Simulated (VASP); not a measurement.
Computed with PBEsol GGA, VASP's PBE PAW potentials (set 64) (plane waves; VASP). For the first row: Numerical set-up: 400 eV cut-off, 6×6×6 Γ-centred mesh, tetrahedra with Blöchl corrections, potentials Na_pv Te.

```tsv
system	energy (eV/atom)
Na$_{2}$Te (space group Fm-3m)	-3.0072
Na (bcc)	-1.3980
Te (trig)	-3.5255
```

The references are the elements' solids at the same level; no temperature or zero-point terms are added.     Spin-orbit coupling is left out.

Problem. What is the formation energy per atom of Na₂Te?

Solution. The references average (2×(-1.3980) + 1×(-3.5255))/3 = -2.1072 eV, so the formation energy is -3.0072 − (-2.1072) = -0.900 eV/atom.
